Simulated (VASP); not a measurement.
A 63-atom supercell of ZnS (zinc blende) holds S vacancy in charge state +2. It is relaxed twice, with the total moment held at 0 and at 2 μB. All values below come from PBE GGA, VASP's PBE PAW potentials (set 64) (plane waves; VASP). Run with PREC = Normal, LREAL = Auto, ISYM = 0, NELECT = 568.0, EDIFF = 1E-5, 400 eV cut-off, 1×1×1 Γ-centred mesh, Gaussian smearing of 0.050 eV, potentials Zn S.

The cell is charged, with a uniform compensating background. The supercell is sampled at Γ alone, which is coarse: total energies, pressure and levels can be off, energies of defects by several tenths of an eV.

Problem. Which spin state lies lower, and by how much?

Solution. The state with 0 μB lies lower, by 1.76 eV.

The cell is a supercell with a defect, built from ZnS (zinc blende).
